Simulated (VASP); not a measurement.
Calculation: PBEsol GGA, VASP's PBE PAW potentials (set 64) (plane waves; VASP 6.6.1).

VASP ran on this input.

**KPOINTS**
```
Automatic
0
Gamma
 14 14 8
```

**POSCAR**
```
Tc
1
    1.3588973053    -2.3536795591     0.0000000000
    1.3588973053     2.3536795591     0.0000000000
    0.0000000000     0.0000000000     4.3536353485
Tc
2
Direct
  0.3333330000   0.6666670000   0.2500000000
  0.6666670000   0.3333330000   0.7500000000
```

### INCAR
```
# general
SYSTEM  = Tc
PREC    = Accurate
ENCUT   = 530
LREAL   = F
LASPH   = T

# electronic loop
EDIFF   = 1E-7
NELM    = 100
ALGO    = Normal
LMAXMIX = 4

# smearing
ISMEAR  = 1
SIGMA   = 0.1

# functional
GGA     = PS

# ions
IBRION  = 6
NSW     = 1
ISIF    = 3
POTIM   = 0.015
NFREE   = 2

# output
LWAVE   = F
LCHARG  = F
```

POTCAR, in this order: Tc_pv (PBE.64 set). Program: vasp_std.

Output

### OSZICAR
```
...
DAV:   2    -0.225500729571E+02    0.98785E-01   -0.14781E-01 18769   0.318E+00    0.860E-01
DAV:   3    -0.225292532900E+02    0.20820E-01   -0.74389E-02 20111   0.194E+00    0.128E-01
DAV:   4    -0.225293318819E+02   -0.78592E-04   -0.15655E-03 17527   0.454E-01    0.365E-02
DAV:   5    -0.225293149390E+02    0.16943E-04   -0.15566E-04 19750   0.898E-02    0.137E-02
DAV:   6    -0.225293146997E+02    0.23931E-06   -0.98988E-06 18526   0.338E-02    0.313E-03
DAV:   7    -0.225293147267E+02   -0.27042E-07   -0.19748E-07 13941   0.414E-03
   9 F= -.22529315E+02 E0= -.22529075E+02  d E =-.719938E-03
       N       E                     dE             d eps       ncg     rms          rms(c)
DAV:   1    -0.225514079820E+02   -0.22093E-01   -0.27231E+00 14594   0.145E+01    0.122E+00
DAV:   2    -0.225240357587E+02    0.27372E-01   -0.61738E-02 17062   0.229E+00    0.596E-01
DAV:   3    -0.225235648569E+02    0.47090E-03   -0.39443E-02 17087   0.143E+00    0.150E-01
DAV:   4    -0.225293076692E+02   -0.57428E-02   -0.47562E-03 16797   0.543E-01    0.348E-02
DAV:   5    -0.225295741044E+02   -0.26644E-03   -0.14411E-04 15501   0.111E-01    0.925E-03
DAV:   6    -0.225296809963E+02   -0.10689E-03   -0.49065E-06 17558   0.184E-02    0.281E-03
DAV:   7    -0.225296897618E+02   -0.87655E-05   -0.29060E-07  9768   0.502E-03    0.662E-04
DAV:   8    -0.225296903626E+02   -0.60076E-06   -0.38945E-08  7561   0.177E-03    0.145E-04
DAV:   9    -0.225296907085E+02   -0.34588E-06   -0.39359E-09  7475   0.652E-04    0.380E-05
DAV:  10    -0.225296906318E+02    0.76720E-07   -0.98881E-10  7457   0.296E-04
  10 F= -.22529691E+02 E0= -.22529446E+02  d E =-.734104E-03
       N       E                     dE             d eps       ncg     rms          rms(c)
DAV:   1    -0.226427423808E+02   -0.11305E+00   -0.31996E+00 15101   0.142E+01    0.206E+00
DAV:   2    -0.225491485705E+02    0.93594E-01   -0.14033E-01 16536   0.317E+00    0.869E-01
DAV:   3    -0.225296103462E+02    0.19538E-01   -0.70232E-02 17870   0.191E+00    0.127E-01
DAV:   4    -0.225297117301E+02   -0.10138E-03   -0.13236E-03 15098   0.416E-01    0.344E-02
DAV:   5    -0.225296898261E+02    0.21904E-04   -0.12708E-04 17021   0.827E-02    0.104E-02
DAV:   6    -0.225296907406E+02   -0.91450E-06   -0.39131E-06 15462   0.199E-02    0.363E-03
DAV:   7    -0.225296906209E+02    0.11963E-06   -0.37973E-07 11380   0.520E-03    0.816E-04
DAV:   8    -0.225296906178E+02    0.31841E-08   -0.27011E-08  7480   0.165E-03
  11 F= -.22529691E+02 E0= -.22529446E+02  d E =-.734117E-03
       N       E                     dE             d eps       ncg     rms          rms(c)
DAV:   1    -0.225974120311E+02   -0.67721E-01   -0.22911E+00 14934   0.121E+01    0.122E+00
DAV:   2    -0.225533658567E+02    0.44046E-01   -0.58406E-02 16831   0.216E+00    0.600E-01
DAV:   3    -0.225331400753E+02    0.20226E-01   -0.38537E-02 17847   0.141E+00    0.149E-01
DAV:   4    -0.225297997953E+02    0.33403E-02   -0.43709E-03 17250   0.530E-01    0.329E-02
DAV:   5    -0.225297091090E+02    0.90686E-04   -0.14351E-04 16140   0.109E-01    0.928E-03
DAV:   6    -0.225296907028E+02    0.18406E-04   -0.58660E-06 16117   0.224E-02    0.197E-03
DAV:   7    -0.225296899472E+02    0.75560E-06   -0.12675E-07  9913   0.362E-03    0.270E-04
DAV:   8    -0.225296897592E+02    0.18796E-06   -0.12857E-08  7487   0.973E-04    0.113E-04
DAV:   9    -0.225296899477E+02   -0.18848E-06   -0.18934E-09  7445   0.394E-04    0.224E-05
DAV:  10    -0.225296899601E+02   -0.12416E-07   -0.49600E-10  7431   0.174E-04
  12 F= -.22529690E+02 E0= -.22529447E+02  d E =-.729289E-03
       N       E                     dE             d eps       ncg     rms          rms(c)
DAV:   1    -0.226424714900E+02   -0.11278E+00   -0.32495E+00 14888   0.144E+01    0.206E+00
DAV:   2    -0.225491098591E+02    0.93362E-01   -0.14251E-01 16108   0.323E+00    0.868E-01
DAV:   3    -0.225296108652E+02    0.19499E-01   -0.70169E-02 17836   0.191E+00    0.127E-01
DAV:   4    -0.225297111218E+02   -0.10026E-03   -0.13216E-03 15069   0.418E-01    0.342E-02
DAV:   5    -0.225296893917E+02    0.21730E-04   -0.13176E-04 17144   0.852E-02    0.108E-02
DAV:   6    -0.225296899970E+02   -0.60530E-06   -0.51697E-06 15575   0.241E-02    0.233E-03
DAV:   7    -0.225296899638E+02    0.33228E-07   -0.13610E-07 10460   0.328E-03
  13 F= -.22529690E+02 E0= -.22529447E+02  d E =-.729295E-03
       N       E                     dE             d eps       ncg     rms          rms(c)
DAV:   1    -0.225450561058E+02   -0.15366E-01   -0.34174E+00 21432   0.260E+01    0.672E-01
DAV:   2    -0.225388604728E+02    0.61956E-02   -0.98165E-02 17099   0.336E+00    0.419E-01
DAV:   3    -0.225315289557E+02    0.73315E-02   -0.29917E-02 20970   0.134E+00    0.541E-02
DAV:   4    -0.225319056499E+02   -0.37669E-03   -0.94063E-04 19630   0.260E-01    0.200E-02
DAV:   5    -0.225319419524E+02   -0.36303E-04   -0.34024E-05 21482   0.801E-02    0.397E-03
DAV:   6    -0.225319445028E+02   -0.25504E-05   -0.16374E-06 17353   0.164E-02    0.108E-03
DAV:   7    -0.225319443497E+02    0.15315E-06   -0.32176E-08  9355   0.244E-03    0.234E-04
DAV:   8    -0.225319443311E+02    0.18571E-07   -0.52761E-09  8631   0.880E-04
  14 F= -.22531944E+02 E0= -.22531631E+02  d E =-.940269E-03
       N       E                     dE             d eps       ncg     rms          rms(c)
DAV:   1    -0.225206317147E+02    0.11313E-01   -0.55971E+00 21709   0.357E+01    0.215E-01
DAV:   2    -0.225325057650E+02   -0.11874E-01   -0.13488E-01 17059   0.377E+00    0.117E-01
DAV:   3    -0.225320141874E+02    0.49158E-03   -0.16722E-03 20960   0.530E-01    0.385E-02
DAV:   4    -0.225319559739E+02    0.58214E-04   -0.12450E-04 17987   0.142E-01    0.156E-02
DAV:   5    -0.225319443346E+02    0.11639E-04   -0.29002E-05 21257   0.790E-02    0.207E-03
DAV:   6    -0.225319443335E+02    0.11551E-08   -0.11370E-06 17323   0.118E-02    0.689E-04
DAV:   7    -0.225319443263E+02    0.71832E-08   -0.22251E-08  9507   0.171E-03
  15 F= -.22531944E+02 E0= -.22531631E+02  d E =-.940243E-03
       N       E                     dE             d eps       ncg     rms          rms(c)
DAV:   1    -0.225227342863E+02    0.92100E-02   -0.46954E+00  7273   0.338E+01    0.160E-01
DAV:   2    -0.225326611426E+02   -0.99269E-02   -0.10710E-01  5714   0.356E+00    0.118E-01
DAV:   3    -0.225322349888E+02    0.42615E-03   -0.13637E-03  6892   0.349E-01    0.566E-02
DAV:   4    -0.225320263446E+02    0.20864E-03   -0.35975E-04  6367   0.232E-01    0.211E-02
DAV:   5    -0.225319920882E+02    0.34256E-04   -0.66782E-05  5791   0.669E-02    0.946E-03
DAV:   6    -0.225319812551E+02    0.10833E-04   -0.73363E-06  6185   0.254E-02    0.114E-03
DAV:   7    -0.225319784760E+02    0.27791E-05   -0.41790E-07  6044   0.582E-03    0.491E-04
DAV:   8    -0.225319776372E+02    0.83881E-06   -0.23647E-08  3113   0.147E-03    0.226E-04
DAV:   9    -0.225319774210E+02    0.21613E-06   -0.68787E-09  2924   0.576E-04    0.243E-05
DAV:  10    -0.225319774099E+02    0.11126E-07   -0.61408E-10  2942   0.221E-04
  16 F= -.22531977E+02 E0= -.22531634E+02  d E =-.103000E-02
       N       E                     dE             d eps       ncg     rms          rms(c)
DAV:   1    -0.225160538810E+02    0.15924E-01   -0.82367E+00  7247   0.440E+01    0.278E-01
DAV:   2    -0.225329488546E+02   -0.16895E-01   -0.18485E-01  5717   0.444E+00    0.191E-01
DAV:   3    -0.225320924769E+02    0.85638E-03   -0.49221E-03  6394   0.599E-01    0.471E-02
DAV:   4    -0.225320099692E+02    0.82508E-04   -0.21673E-04  6372   0.175E-01    0.276E-02
DAV:   5    -0.225319807701E+02    0.29199E-04   -0.77562E-05  5857   0.860E-02    0.113E-02
DAV:   6    -0.225319774467E+02    0.33234E-05   -0.12051E-05  5998   0.366E-02    0.136E-03
DAV:   7    -0.225319773768E+02    0.69930E-07   -0.52429E-07  5985   0.789E-03
  17 F= -.22531977E+02 E0= -.22531634E+02  d E =-.103001E-02
```

### OUTCAR
```
------------------------ aborting loop because EDIFF is reached ----------------------------------------
  FORCE on cell =-STRESS in cart. coord.  units (eV):
  Direction    XX          YY          ZZ          XY          YZ          ZX
  --------------------------------------------------------------------------------------
  Total        0.1922867      0.1922867      0.1809288     -0.0000000      0.0000000      0.0000000
  in kB       11.0622577     11.0622613     10.4088369     -0.0000000      0.0000000      0.0000000
  external PRESSURE =      10.8444520 kB  Pullay stress =       0.0000000 kB
  volume of cell :       27.85
      direct lattice vectors                 reciprocal lattice vectors
     1.358897305 -2.353679559  0.000000000     0.367945391 -0.212433336  0.000000000
     1.358897305  2.353679559  0.000000000     0.367945391  0.212433336  0.000000000
     0.000000000  0.000000000  4.353635349     0.000000000  0.000000000  0.229693100
 POSITION                                       TOTAL-FORCE (eV/Angst)
 -----------------------------------------------------------------------------------
      1.35890      0.78456      1.07341         0.000000      0.000000      0.031118
      1.35890     -0.78456      3.26523        -0.000000      0.000000     -0.031118
 -----------------------------------------------------------------------------------
    total drift:                                0.000000      0.000413     -0.002342
  FREE ENERGIE OF THE ION-ELECTRON SYSTEM (eV)
  ---------------------------------------------------
  free  energy   TOTEN  =       -22.5319773768 eV

  energy  without entropy=      -22.5309473642  energy(sigma->0) =      -22.53163404

   1 f  =    3.476600 THz    21.844125 2PiTHz  115.966907 cm-1    14.378057 meV
             X         Y         Z           dx          dy          dz
      1.358897  0.784561  1.088409    -0.000000    0.707107   -0.000000
      1.358897 -0.784561  3.265227     0.000000   -0.707107    0.000000

   2 f  =    3.476600 THz    21.844121 2PiTHz  115.966888 cm-1    14.378055 meV
             X         Y         Z           dx          dy          dz
      1.358897  0.784561  1.088409     0.707107    0.000000   -0.000000
      1.358897 -0.784561  3.265227    -0.707107   -0.000000   -0.000000

   3 f  =    3.199746 THz    20.104594 2PiTHz  106.732022 cm-1    13.233078 meV
             X         Y         Z           dx          dy          dz
      1.358897  0.784561  1.088409    -0.000000    0.000000    0.707107
      1.358897 -0.784561  3.265227     0.000000   -0.000000   -0.707107

   4 f  =    0.000000 THz     0.000000 2PiTHz    0.000002 cm-1     0.000000 meV
             X         Y         Z           dx          dy          dz
      1.358897  0.784561  1.088409     0.000000   -0.520569   -0.478548
      1.358897 -0.784561  3.265227     0.000000   -0.520569   -0.478548

   5 f  =    0.000000 THz     0.000000 2PiTHz    0.000001 cm-1     0.000000 meV
             X         Y         Z           dx          dy          dz
      1.358897  0.784561  1.088409     0.707107    0.000000    0.000000
      1.358897 -0.784561  3.265227     0.707107    0.000000    0.000000

   6 f/i=    0.000000 THz     0.000000 2PiTHz    0.000002 cm-1     0.000000 meV
             X         Y         Z           dx          dy          dz
      1.358897  0.784561  1.088409    -0.000000   -0.478548    0.520569
      1.358897 -0.784561  3.265227    -0.000000   -0.478548    0.520569

 ELASTIC MODULI CONTR FROM IONIC RELAXATION (kBar)
 Direction    XX          YY          ZZ          XY          YZ          ZX
 --------------------------------------------------------------------------------
 XX        -720.6900    720.6903     -0.0000      0.0000      0.0000      0.0000
 YY         720.6903   -720.6905      0.0000     -0.0000      0.0000      0.0000
 ZZ          -0.0000      0.0000     -0.0000      0.0000      0.0000      0.0000
 XY           0.0000     -0.0000      0.0000   -720.6903      0.0000      0.0000
 YZ           0.0000      0.0000      0.0000      0.0000      0.0000      0.0000
 ZX           0.0000      0.0000      0.0000      0.0000      0.0000      0.0000
 --------------------------------------------------------------------------------

 TOTAL ELASTIC MODULI (kBar)
 Direction    XX          YY          ZZ          XY          YZ          ZX
 --------------------------------------------------------------------------------
 XX        4707.8583   3117.0498   2168.8070      0.0000      0.0000      0.0000
 YY        3117.0498   4707.8614   2168.8077      0.0000     -0.0000     -0.0000
 ZZ        2168.8070   2168.8077   5664.5966      0.0000      0.0000      0.0000
 XY           0.0000     -0.0000     -0.0000    795.4050     -0.0000     -0.0000
 YZ           0.0000      0.0000      0.0000     -0.0000   1310.6577      0.0000
 ZX           0.0000     -0.0000      0.0000      0.0000      0.0000   1310.6572
 --------------------------------------------------------------------------------
```
(Selected blocks of OUTCAR.)

Finite-difference elastic constants of metals are sensitive to mesh and smearing; shear constants can be off by tens of GPa.

The crystal is elemental Tc in the hcp structure. It was relaxed first, but a pressure of about 1 GPa remains in this run, so the elastic constants are not quite those at zero pressure.
